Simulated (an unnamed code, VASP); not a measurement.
# Cross-check of TiSi between VASP and the unnamed code, part 2 of 2

Aim: how closely do two programs agree when they are given the same cell, functional and k mesh? The cell is generated by rule, not measured, and may not be a known phase. The cell is taken from a series of runs on this material, whose earlier steps may have relaxed, scaled, displaced or heated it; both programs get it as it stands.

VASP 6.6.1 and the unnamed code.

So far: The starting structure; VASP: zone-centre phonons, PBEsol.

**2. VASP: zone-centre phonons, PBEsol (continued)**

Level of this step: PBEsol; plane waves and PAW (Ti_sv, Si); invented cell (VASP).

Numbers of over 12 decimals in the logs are rounded to 6 here.

Parts of OUTCAR (step 2):

```text
ion  position               nearest neighbor table
   1  0.000  0.067  0.000-   4 2.64   4 2.64   4 2.70   4 2.70   3 2.75   3 2.75   3 2.75   3 2.75
                             2 2.86   2 2.86
   2  0.000  0.433  0.500-   3 2.64   3 2.64   3 2.70   3 2.70   4 2.75   4 2.75   4 2.75   4 2.75
                             1 2.86   1 2.86
   3  0.500  0.925  0.500-   2 2.64   2 2.64   2 2.70   2 2.70   1 2.75   1 2.75   1 2.75   1 2.75
                             4 2.82   4 2.82
   4  0.500  0.575  0.000-   1 2.64   1 2.64   1 2.70   1 2.70   2 2.75   2 2.75   2 2.75   2 2.75
                             3 2.82   3 2.82

  LATTYP: Found a simple orthorhombic cell.
 ALAT       =     2.6579933792
 B/A-ratio  =     1.7387528456
 C/A-ratio  =     1.7404501978

 Subroutine GETGRP returns: Found  8 space group operations
 (whereof  4 operations were pure point group operations)

The static configuration has the point symmetry C_2v.
 The point group associated with its full space group is D_2h.

 Found    175 irreducible k-points:

   k-points           NKPTS =    175   k-points in BZ     NKDIM =    175   number of bands    NBANDS=     22

   dimension x,y,z NGX =    20 NGY =   36 NGZ =   36
   dimension x,y,z NGXF=    40 NGYF=   72 NGZF=   72

   ENCUT  =  500.0 eV  36.75 Ry    6.06 a.u.   4.85  8.43  8.43*2*pi/ulx,y,z

   NELECT =      32.0000    total number of electrons

 k-points in reciprocal lattice and weights: Automatic mesh
   0.00000000  0.00000000  0.00000000       0.001
   0.08333333  0.00000000  0.00000000       0.003
   0.16666667  0.00000000  0.00000000       0.003
   0.25000000  0.00000000  0.00000000       0.003
   0.33333333  0.00000000  0.00000000       0.003
   0.41666667  0.00000000  0.00000000       0.003
   0.50000000  0.00000000  0.00000000       0.001
   0.00000000  0.12500000  0.00000000       0.003
   0.08333333  0.12500000  0.00000000       0.005
[...]
0.41666667  0.50000000  0.50000000       0.003
   0.50000000  0.50000000  0.50000000       0.001

 average (electrostatic) potential at core
       1 -69.8894       2 -69.8894       3 -78.7510       4 -78.7510

  Total        0.0057022      0.0015888      0.0015888      0.0000000      0.0166675      0.0000000
  in kB        0.1607657      0.0447950      0.0447950      0.0000000      0.4699168      0.0000000
  external PRESSURE =       0.0834519 kB  Pullay stress =       0.0000000 kB

  energy-cutoff  :      500.00
  volume of cell :       56.83
      direct lattice vectors                 reciprocal lattice vectors
    -2.657993379  0.000000000  0.000000000    -0.376223661  0.000000000  0.000000000
     0.000000000 -3.271150288 -3.271150288     0.000000000 -0.152851430 -0.152851430
     0.000000000 -3.267960140  3.267960140     0.000000000 -0.153000642  0.153000642

 POSITION                                       TOTAL-FORCE (eV/Angst)
 -----------------------------------------------------------------------------------
      0.00000     -0.22052     -0.22052         0.000000     -0.003479     -0.003479
      0.00000     -3.04904      0.21892         0.000000      0.003479      0.003479
     -1.32900     -4.65946     -1.39150         0.000000      0.000680      0.000680
     -1.32900     -1.88124     -1.88124         0.000000     -0.000680     -0.000680
 -----------------------------------------------------------------------------------
    total drift:                               -0.000000      0.000000      0.000000

 Eigenvectors and eigenvalues of the dynamical matrix
 ----------------------------------------------------

   1 f  =   10.697101 THz    67.211868 2PiTHz  356.816882 cm-1    44.239635 meV
             X         Y         Z           dx          dy          dz
      0.000000 -0.220516 -0.220516    -0.000000   -0.304132   -0.304132
      0.000000 -3.049039  0.218921    -0.000000   -0.304132   -0.304132
     -1.328997 -4.659461 -1.391501    -0.000000    0.396867    0.396867
     -1.328997 -1.881244 -1.881244     0.000000    0.396867    0.396867

   2 f  =   10.439231 THz    65.591624 2PiTHz  348.215272 cm-1    43.173172 meV
             X         Y         Z           dx          dy          dz
      0.000000 -0.220516 -0.220516    -0.000000    0.245971    0.245971
      0.000000 -3.049039  0.218921    -0.000000   -0.245971   -0.245971
     -1.328997 -4.659461 -1.391501    -0.000000    0.435314    0.435314
     -1.328997 -1.881244 -1.881244     0.000000   -0.435314   -0.435314

   3 f  =    9.819304 THz    61.696506 2PiTHz  327.536721 cm-1    40.609359 meV
             X         Y         Z           dx          dy          dz
      0.000000 -0.220516 -0.220516     0.000000   -0.349669    0.349669
      0.000000 -3.049039  0.218921     0.000000    0.349669   -0.349669
     -1.328997 -4.659461 -1.391501    -0.000000    0.357396   -0.357396
     -1.328997 -1.881244 -1.881244    -0.000000   -0.357396    0.357396

   4 f  =    7.919622 THz    49.760452 2PiTHz  264.170151 cm-1    32.752910 meV
             X         Y         Z           dx          dy          dz
      0.000000 -0.220516 -0.220516    -0.000000    0.304373   -0.304373
      0.000000 -3.049039  0.218921    -0.000000    0.304373   -0.304373
     -1.328997 -4.659461 -1.391501     0.000000   -0.396682    0.396682
     -1.328997 -1.881244 -1.881244     0.000000   -0.396682    0.396682

   5 f  =    6.994212 THz    43.945929 2PiTHz  233.301796 cm-1    28.925723 meV
             X         Y         Z           dx          dy          dz
      0.000000 -0.220516 -0.220516    -0.429904   -0.000000    0.000000
      0.000000 -3.049039  0.218921    -0.429904    0.000000    0.000000
     -1.328997 -4.659461 -1.391501     0.561411    0.000000    0.000000
     -1.328997 -1.881244 -1.881244     0.561411   -0.000000    0.000000

   6 f  =    6.233047 THz    39.163392 2PiTHz  207.912083 cm-1    25.777801 meV
             X         Y         Z           dx          dy          dz
      0.000000 -0.220516 -0.220516    -0.063983   -0.000000    0.000000
      0.000000 -3.049039  0.218921     0.063983    0.000000    0.000000
     -1.328997 -4.659461 -1.391501    -0.704206    0.000000    0.000000
     -1.328997 -1.881244 -1.881244     0.704206    0.000000    0.000000

   7 f  =    2.863300 THz    17.990644 2PiTHz   95.509404 cm-1    11.841652 meV
             X         Y         Z           dx          dy          dz
      0.000000 -0.220516 -0.220516    -0.000000    0.435314    0.435314
      0.000000 -3.049039  0.218921    -0.000000   -0.435314   -0.435314
     -1.328997 -4.659461 -1.391501    -0.000000   -0.245971   -0.245971
     -1.328997 -1.881244 -1.881244     0.000000    0.245971    0.245971

   8 f/i=    0.000543 THz     0.003411 2PiTHz    0.018109 cm-1     0.002245 meV
             X         Y         Z           dx          dy          dz
      0.000000 -0.220516 -0.220516     0.561411   -0.000000    0.000000
      0.000000 -3.049039  0.218921     0.561411   -0.000000    0.000000
     -1.328997 -4.659461 -1.391501     0.429904   -0.000000    0.000000
     -1.328997 -1.881244 -1.881244     0.429904   -0.000000    0.000000

   9 f/i=    0.003057 THz     0.019207 2PiTHz    0.101966 cm-1     0.012642 meV
             X         Y         Z           dx          dy          dz
      0.000000 -0.220516 -0.220516     0.000000    0.396867    0.396867
      0.000000 -3.049039  0.218921     0.000000    0.396867    0.396867
     -1.328997 -4.659461 -1.391501     0.000000    0.304132    0.304132
     -1.328997 -1.881244 -1.881244     0.000000    0.304132    0.304132

  10 f/i=    0.007071 THz     0.044430 2PiTHz    0.235873 cm-1     0.029245 meV
             X         Y         Z           dx          dy          dz
      0.000000 -0.220516 -0.220516    -0.000000   -0.396682    0.396682
      0.000000 -3.049039  0.218921    -0.000000   -0.396682    0.396682
     -1.328997 -4.659461 -1.391501    -0.000000   -0.304373    0.304373
     -1.328997 -1.881244 -1.881244    -0.000000   -0.304373    0.304373

  11 f/i=    1.772522 THz    11.137085 2PiTHz   59.124974 cm-1     7.330559 meV
             X         Y         Z           dx          dy          dz
      0.000000 -0.220516 -0.220516     0.000000   -0.357396    0.357396
      0.000000 -3.049039  0.218921    -0.000000    0.357396   -0.357396
     -1.328997 -4.659461 -1.391501     0.000000   -0.349669    0.349669
     -1.328997 -1.881244 -1.881244    -0.000000    0.349669   -0.349669

  12 f/i=    2.095266 THz    13.164946 2PiTHz   69.890557 cm-1     8.665321 meV
             X         Y         Z           dx          dy          dz
      0.000000 -0.220516 -0.220516    -0.704206   -0.000000    0.000000
      0.000000 -3.049039  0.218921     0.704206   -0.000000    0.000000
     -1.328997 -4.659461 -1.391501     0.063983   -0.000000    0.000000
     -1.328997 -1.881244 -1.881244    -0.063983   -0.000000    0.000000

 ELASTIC MODULI CONTR FROM IONIC RELAXATION (kBar)
 Direction    XX          YY          ZZ          XY          YZ          ZX
 --------------------------------------------------------------------------------
 XX         -49.3925    -24.1614    -24.1614      0.0000     -9.3571      0.0000
 YY         -24.1614    -72.7784      9.9289      0.0000      9.1491      0.0000
 ZZ         -24.1614      9.9289    -72.7784      0.0000     20.5366      0.0000
 XY           0.0000      0.0000      0.0000    -37.4377     -0.0000    -33.2956
 YZ          -9.3571      9.1491     20.5366     -0.0000    -21.7929     -0.0000
 ZX           0.0000      0.0000      0.0000    -33.2956     -0.0000    -29.6117
 --------------------------------------------------------------------------------
```

**3. The unnamed code: zone-centre phonons, PBEsol**

The unnamed code runs on its default PAW (the set named soft_2) files.

The same cell, functional, mesh and smearing now go to the unnamed code, which takes its cutoff from its data sets.

File input.yaml:

```yaml
crystal:
  lattice:
    - [-2.6579933792, 0.0, 0.0]
    - [0.0, -3.2711502885, -3.2711502885]
    - [0.0, -3.2679601402, 3.2679601402]
  atoms:
    - { symbol: Ti, position: [0.0, 0.0674124459, 0.0] }
    - { symbol: Ti, position: [0.0, 0.4325875541, 0.5] }
    - { symbol: Si, position: [0.5, -0.0751018057, 0.5] }
    - { symbol: Si, position: [0.5, 0.5751018057, 0.0] }
kpoints:
  mp_grid: { grid: [12, 8, 8] }
hamiltonian:
  xc: pbesol
scf:
  occupations: { method: methfessel_paxton, width: 0.15 }
output:
  eigenvalues: true
phonons:
  method: dfpt
```

Started as:

```
$ dft run input.yaml --threads 4 --pin off --max-ram 7168MiB --backend cpu --events-out ev --progress --plain --runs-dir out
```

Log:

```text
zone centre: on kpoints.mp_grid the ground state, and the responses unless they are solved on pairs of k-points, stand on 238 of the mesh's 768 k-points, reduced under 2 symmetry operations, with k and −k counted as one. Each operation leaves every solved displacement unchanged or reverses it
Engine: dft, aarch64-unknown-linux-gnu
Pseudopotentials: kind: paw
Pseudopotential: Ti, paw, valence charge 12, recommended cutoff 420 eV (normal), Ti.paw
Pseudopotential: Si, paw, valence charge 4, recommended cutoff 420 eV (normal), Si.paw
Functional definition: PBEsol
  exchange = pbesol_x
  correlation = pbesol_c
Crystal: 4 atoms, lattice volume = 56.828 Å³
Basis set: ecut = 420 eV, 1105 PW (Γ), exchange–correlation on 36×64×64 points (8 copies of the dense FFT grid, shifted against one another)
Bands: 20, of which v1, the nominal top of the filled ones, is band 16 counted from 1 (15 counted from 0)
Symmetry: 8 space group operations
k-points: 238 of 768 (irreducible under 2 space group operations, time reversal used)
Non-local potential: Ti, projectors of the file, l = 0: 3, l = 1: 2, l = 2: 3, l = 3: 1
Non-local potential: Si, projectors of the file, l = 0: 2, l = 1: 2, l = 2: 2
PAW form: soft (Blöchl's): semilocal exchange-correlation on the pseudo side does not see the compensation charge
PAW frozen core: Ti, regenerated for the run's functional, and the local potential with it (the file was generated under x = pbe(κ = 0.804, μ = 0.219515), c = pbe(β = 0.066725))
PAW frozen core: Si, regenerated for the run's functional, and the local potential with it (the file was generated under x = pbe(κ = 0.804, μ = 0.219515), c = pbe(β = 0.066725))
PAW one-centre angular grid: Ti, 590 points (default); XC on 64 Gauss nodes
PAW one-centre angular grid: Si, 110 points (default); XC on 64 Gauss nodes
Initial density: superposition of atomic densities (neutral atoms: chi_scale 0, normalization atom), corrected by the library's trained network
Initial wavefunctions: pseudopotential atomic-orbital guess
Functional: x = pbesol(κ = 0.804, μ = 0.123457), c = pbesol(β = 0.046)
SCF iter   1: F=—  HF=-6192.879521 eV  |F-HF|=—  |Δ(HF+E_count)|=         —  Δρ=6.37e-3  dr2=1.82e-2  ethr=1.77e-3  ⟨swp⟩=5.2  Hψ=48560  notcnv=0
automatic band count: the SCF goes on with 24 bands, as 20 were too few: they end inside the smearing window of the response
preconditioner: auto → Kerker (q_TF=auto, 2.479 Å⁻¹)  [metal: Δε(μ)=0.008 eV  Ē_g=6.300 eV  σ=0.150 eV  W_gap=0.04  n_scr=10 (ndim 8)  ℏωp=19.7 eV  f_vac=0.000  D(μ)=2.95/eV (n_scr^D=38)]
SCF iter   2: F=—  HF=-6192.875728 eV  |F-HF|=—  |Δ(HF+E_count)|=   3.79e-3  S|Δr|=    0.00e0  Δρ=3.44e-3  dr2=6.80e-3  ethr=5.70e-5  ⟨swp⟩=1.0  Hψ=7628  notcnv=0
SCF iter   3: F=—  HF=-6192.874007 eV  |F-HF|=—  |Δ(HF+E_count)|=   1.72e-3  S|Δr|=    0.00e0  Δρ=4.94e-4  dr2=2.17e-4  ethr=2.13e-5  ⟨swp⟩=2.1  Hψ=6843  notcnv=0
SCF iter   4: F=—  HF=-6192.873949 eV  |F-HF|=—  |Δ(HF+E_count)|=   5.78e-5  S|Δr|=    0.00e0  Δρ=9.24e-5  dr2=3.93e-6  ethr=6.79e-7  ⟨swp⟩=2.0  Hψ=7073  notcnv=0
SCF iter   5: F=—  HF=-6192.873951 eV  |F-HF|=—  |Δ(HF+E_count)|=   1.59e-6  S|Δr|=    0.00e0  Δρ=2.09e-5  dr2=1.88e-7  ethr=1.23e-8  ⟨swp⟩=2.6  Hψ=8350  notcnv=0
SCF iter   6: F=—  HF=-6192.873952 eV  |F-HF|=—  |Δ(HF+E_count)|=   5.84e-7  S|Δr|=    0.00e0  Δρ=5.41e-6  dr2=2.06e-8  ethr=5.88e-10  ⟨swp⟩=2.6  Hψ=8926  notcnv=0
SCF iter   7: F=—  HF=-6192.873952 eV  |F-HF|=—  |Δ(HF+E_count)|=   4.59e-9  S|Δr|=    0.00e0  Δρ=8.09e-7  dr2=3.78e-10  ethr=6.43e-11  ⟨swp⟩=2.6  Hψ=7953  notcnv=0
SCF iter   8: F=—  HF=-6192.873952 eV  |F-HF|=—  |Δ(HF+E_count)|=  9.46e-11  S|Δr|=    0.00e0  Δρ=1.69e-7  dr2=1.52e-11  ethr=1.18e-12  ⟨swp⟩=2.1  Hψ=6904  notcnv=0
SCF iter   9: F=-6192.873952 eV  HF=-6192.873952 eV  |F-HF|=1.82e-12  |Δ(HF+E_count)|=  1.82e-12  S|Δr|=    0.00e0  Δρ=3.74e-8  dr2=5.53e-13  ethr=1.00e-12  ⟨swp⟩=8.3  Hψ=24218  notcnv=0
SCF 1 converged in 9 iterations: F = -6192.873952 eV  dr2 = 5.53e-13
  greatest PAW one-centre occupation: 0.999 electrons in one spin orbital (limit 2), on the Ti atom at site 1 (counted from 0), in its partial waves of l = 0
DFPT response loops at Γ: preconditioner auto → Kerker (q_TF=auto, 2.479 Å⁻¹) (partly filled bands, converged f_vac=0.000); β = 1.00, the filter's whole step (`scf.mixing.beta` (0.50) is not read by the response loops under this deck's `scf.mixing.preconditioner`; to damp them name `kerker` or `kerker_dos`, under which they read `scf.mixing.beta`, and type it under 1.00, their step now; both keys bind the ground state too); Broyden in place of MSR1
SCF converged after 9 iterations
Stability not checked: this state was not tested for a lower state beside it, because cold or Methfessel-Paxton smearing, or corrected tetrahedra, fill the levels in a way that the test cannot read (fill_not_monotonic; see scf.lower_state_search)
Free energy (F): -6192.873952 eV
Harris-Foulkes:  -6192.873952 eV  (|F-HF|=1.82e-12)
Internal energy: -6192.873462 eV  (E = F + TS)
E sigma→0 (E₀):  -6192.873829 eV
Entropy (-TS):   -0.000490 eV (-0.122 meV/atom)
Fermi energy:    13.752470 eV
--- Per-component energies (eV) ---
  E_band       = -242.161106
  E_kinetic    = 636.366310
  E_local      = -1890.308452  (includes V_loc(G=0)·N_el)
  E_nonlocal   = 70.595615
  E_hartree    = 816.446425
  E_xc         = -308.029933
  E_vxc        = -343.680710  (∫ρ·V_xc dr)
  E_paw        = -3044.053303  (= ΣΔE_a)
  E_vpaw       = -348.026966  (= ΣTr[D̂ρ^β])
  E_aug_tail   = 0.000230  (compensation charges beyond the density's cutoff)
  E_ewald      = -2474.232244
  E_core_change = 0.341890  (= ΣΔE_core)
  E_smearing   = -0.000490  (= −TS)
  E_closure    = 0.000000  (closes the sum)
  Σ components = -6192.873952   (vs F -6192.873952, Δ=0.00e0)
--- Band table (eV; the first three rows and the last of 238) ---
  k-point 0: bands = [... 12 lower, 11.6152, 12.1370, 12.3298, 13.6450, 13.9654, 15.6269, 15.9099, 15.9282, ... 4 higher]
  k-point 1: bands = [... 12 lower, 11.8081, 12.0636, 12.2505, 13.3332, 14.0285, 15.6488, 15.8919, 15.9376, ... 4 higher]
  k-point 2: bands = [... 12 lower, 11.6507, 11.6574, 12.5151, 12.9293, 14.2338, 15.5720, 15.8624, 15.9537, ... 4 higher]
  k-point 237: bands = [... 12 lower, 11.1362, 11.1362, 12.7586, 12.7586, 14.2759, 14.2759, 14.2949, 14.2949, ... 4 higher]
--- Phonons (Γ-DFPT): 4 representative perturbations + reference, on 238 of 768 k-points (Σ response iterations 12) ---
  k mesh reduced under 2 symmetry operations, with k and −k counted as one. Each operation leaves every solved displacement unchanged or reverses it
  ASR residual: 8.436e-6 → 0.000e0 eV/Å²; symmetrization residual: 1.212e-6 eV/Å²
  ASR residual per site (eV/Å²): 7.77e-6 7.77e-6 8.44e-6 8.44e-6
  Γ frequencies (cm⁻¹): -71.98 -57.25 0.00 0.00 0.00 94.95 207.74 232.34 263.70 324.75 347.28 356.71
  non-analytic LO–TO correction: not included (Born effective charges unavailable; polar crystals: no LO–TO splitting at Γ)
```

Wall time 31 s (4 threads of Arm Neoverse V2, shared host).

**4. Differences**

Known differences besides the potentials themselves: the cutoff is 420 eV in the unnamed code and 500 eV in VASP; the unnamed code makes its cores anew for this functional, VASP keeps those of its PBE data sets. Total energies have different zeros and are not compared.

The two programs side by side:

| quantity | unnamed code | VASP | difference |
| --- | --- | --- | --- |
| optical mode 1 (imaginary, printed as negative) (cm⁻¹) | -72.0 | -69.9 | -2.1 |
| optical mode 2 (imaginary, printed as negative) (cm⁻¹) | -57.2 | -59.1 | +1.9 |
| optical mode 3 (cm⁻¹) | 95.0 | 95.5 | -0.59 % |
| optical mode 4 (cm⁻¹) | 207.7 | 207.9 | -0.08 % |
| optical mode 5 (cm⁻¹) | 232.3 | 233.3 | -0.41 % |
| optical mode 6 (cm⁻¹) | 263.7 | 264.2 | -0.18 % |
| optical mode 7 (cm⁻¹) | 324.8 | 327.5 | -0.85 % |
| optical mode 8 (cm⁻¹) | 347.3 | 348.2 | -0.27 % |
| optical mode 9 (cm⁻¹) | 356.7 | 356.8 | -0.03 % |

Modes are paired by rising frequency, not by their patterns, so a pair may set unlike modes beside each other; they are those without the splitting of longitudinal modes.

**5. Outcome**

```yaml
r_m_s_difference_of_the_optical_zone_centre_modes_each_program_s_sorted_by_frequency_zone_centre_phonons_pbesol: 1.4 cm⁻¹
difference_in_optical_mode_7_zone_centre_phonons_pbesol: -0.9 %
```

What this shows: The r.m.s. difference of the optical zone-centre modes, each program's sorted by frequency is 1.4 cm⁻¹ (zone-centre phonons, PBEsol). Among the rows given in per cent, the largest difference of the zone-centre phonons, PBEsol pair is in optical mode 7, -0.9 %. How closely two codes agree says nothing of how well the functional describes the real material.

[Lines on the potential files, build, host, timing and source positions are cut from VASP's logs without a mark.]

[Logs are printed without paths, hosts, clocks, repeated set-up lines and the standing remarks that a program may print on its own settings, such as how far it seeks lower states.]

[Hosts, paths, dates, database ids (printed as entryN), source tags and the programs' standing remarks are cut or masked in the printed files.]

[VASP runs that did not converge can be left out without a line of their own.]
